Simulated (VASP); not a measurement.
# CH₂IBr: convergence, dipole of a molecule

CH₂IBr, molecule in box, 5 atoms in the cell. B3LYP; PAW potentials Br, C, I, H (PBE set). VASP 6.6.1.

Wanted: dipole moment within 0.02 D; HOMO under the vacuum level within 0.05 eV; forces within 0.02 eV/Å.

Starting geometry: molecule relaxed first with PBE.

POSCAR of the starting run:
```
H2CIBr
1.0
   13.2700000000      0.0000000000      0.0000000000
    0.0000000000     13.2700000000      0.0000000000
    0.0000000000      0.0000000000     13.2700000000
Br C I H
1 1 1 2
Direct
    0.3766586047      0.4797539664      0.5250808824
    0.5166568252      0.4926803812      0.4846059792
    0.6233413953      0.4271668694      0.5873810228
    0.5339052442      0.5728331306      0.4795534703
    0.5255131933      0.4541387737      0.4126189772
```

The series start from vacuum between images (Å): 10; correction: IDIPOL 4 with LDIPOL; Cutoff ENCUT (eV): 525; SCF threshold EDIFF (eV): 1e-6; PREC: Accurate; NCORE: 1. Each series keeps the choices made before it, and each single choice may use up half of a tolerance.

## Vacuum between images (Å)

| Vacuum between images (Å) | Dipole moment (D) | HOMO under the vacuum level (eV) | Forces, largest deviation (eV/Å) | SCF iterations |
|---|---|---|---|---|
| 6 | 1.306 | 7.406 | 0.032 | 19 |
| 8 | 1.293 | 7.412 | 0.008 | 18 |
| 10 | 1.290 | 7.406 | 0.003 | 19 |
| 15 (reference) | 1.288 | 7.401 | 0.000 | 19 |

Chosen: 8, the loosest value from which every tighter one stays within half of the tolerance.

## Correction

| Correction | Dipole moment (D) | HOMO under the vacuum level (eV) | Forces, largest deviation (eV/Å) | SCF iterations | Time (s) |
|---|---|---|---|---|---|
| IDIPOL 4 with LDIPOL | 1.293 | 7.412 | 0.000 | 18 | 123 |
| IDIPOL 4 alone | 1.330 | 7.420 | 0.002 | 20 | 120 |
| IDIPOL 4, no DIPOL | 39.673 | 8.501 | 3.893 | 22 | 140 |

Chosen: IDIPOL 4 with LDIPOL; no other choice that stays within half of the tolerance saves 30 % of the time.

## Cutoff ENCUT (eV)

| Cutoff ENCUT (eV) | Dipole moment (D) | HOMO under the vacuum level (eV) | Forces, largest deviation (eV/Å) | SCF iterations | Time (s) |
|---|---|---|---|---|---|
| 400 | 1.294 | 7.412 | 0.036 | 22 | 127 |
| 460 | 1.294 | 7.412 | 0.017 | 19 | 92 |
| 525 | 1.293 | 7.412 | 0.012 | 18 | 123 |
| 725 (reference) | 1.293 | 7.412 | 0.000 | 19 | 162 |

Chosen: 725; the next looser run is off by more than half of the tolerance, so convergence isn't shown beyond this value.

## SCF threshold EDIFF (eV)

| SCF threshold EDIFF (eV) | Dipole moment (D) | HOMO under the vacuum level (eV) | Forces, largest deviation (eV/Å) | SCF iterations |
|---|---|---|---|---|
| 0.0001 | 1.294 | 7.412 | 0.002 | 14 |
| 1e-5 | 1.293 | 7.412 | 0.001 | 16 |
| 1e-6 | 1.293 | 7.412 | 0.000 | 19 |
| 1e-7 (reference) | 1.293 | 7.412 | 0.000 | 22 |

Chosen: 0.0001.

## PREC

| PREC | Dipole moment (D) | HOMO under the vacuum level (eV) | Forces, largest deviation (eV/Å) | SCF iterations |
|---|---|---|---|---|
| Accurate | 1.294 | 7.412 | 0.000 | 14 |
| Normal | 1.295 | 7.412 | 0.001 | 14 |

Chosen: Normal; it ran faster than the first row here, though the host's load varied.

## NCORE

| NCORE | Dipole moment (D) | HOMO under the vacuum level (eV) | Forces, largest deviation (eV/Å) | SCF iterations |
|---|---|---|---|---|
| 1 | 1.295 | 7.412 | 0.000 | 14 |
| 2 | 1.295 | 7.412 | 0.001 | 14 |
| 4 | 1.295 | 7.412 | 0.001 | 14 |

Chosen: 1.

## All choices together

| Input | Dipole moment (D) | HOMO under the vacuum level (eV) | Forces, largest deviation (eV/Å) | Time (s) |
|---|---|---|---|---|
| program defaults, 6 A between images, energy correction only (naive) | 1.381 | 7.387 | 0.054 | 22 |
| chosen settings | 1.295 | 7.412 | 0.005 | 63 |
| reference settings throughout | 1.288 | 7.401 | 0.000 | 1037 |

The chosen settings stay within the tolerance of the reference run, but the reference itself isn't shown to be converged in: Cutoff ENCUT (eV).

## The input

INCAR:
```
SYSTEM = H2CIBr
PREC = Normal ; ENCUT = 725
EDIFF = 1E-4 ; ISMEAR = 0
SIGMA = 0.01 ; LREAL = .FALSE.
LASPH = .TRUE. ; ALGO = All
NELM = 120 ; LWAVE = .FALSE.
LCHARG = .FALSE. ; GGA = B3
LHFCALC = .TRUE. ; AEXX = 0.2
AGGAX = 0.72 ; AGGAC = 0.81
ALDAC = 0.19 ; ISYM = 0
PRECFOCK = Fast ; ISEARCH = 1
HFRCUT = -1 ; IDIPOL = 4
DIPOL = 0.5 0.5 0.5 ; LDIPOL = .TRUE.
LVHAR = .TRUE.
```

KPOINTS:
```
Automatic mesh
0
Gamma
  1 1 1
  0 0 0
```

POSCAR:
```
H2CIBr
1.0
   11.2700000000      0.0000000000      0.0000000000
    0.0000000000     11.2700000000      0.0000000000
    0.0000000000      0.0000000000     11.2700000000
Br C I H
1 1 1 2
Direct
    0.3547701583      0.4761610590      0.5295317932
    0.5196127835      0.4913814249      0.4818741211
    0.6452298417      0.4142417353      0.6028878592
    0.5399221464      0.5857582647      0.4759249824
    0.5300408230      0.4460001354      0.3971121408
```

Commands:
```
cat potpaw_PBE.64/Br/POTCAR potpaw_PBE.64/C/POTCAR potpaw_PBE.64/I/POTCAR potpaw_PBE.64/H/POTCAR > POTCAR
mpirun -np 4 vasp_gam > vasp.out
```

The chosen input took VASP 6.6.1 63 s on 4 cores (Intel Xeon Platinum 8259CL @ 2.50GHz (Skylake/Cascade Lake)), a shared host.

## An input that fails: centre for the dipole at the corner of the box

It runs to its end, but against the unchanged starting input it is off by 253.942 D in the dipole moment, 1.469 eV in the HOMO under the vacuum level, 32.204 eV/Å in the forces.

Changes against the starting input:
```
- DIPOL = 0.5 0.5 0.5
+ DIPOL = 0.0 0.0 0.0
```
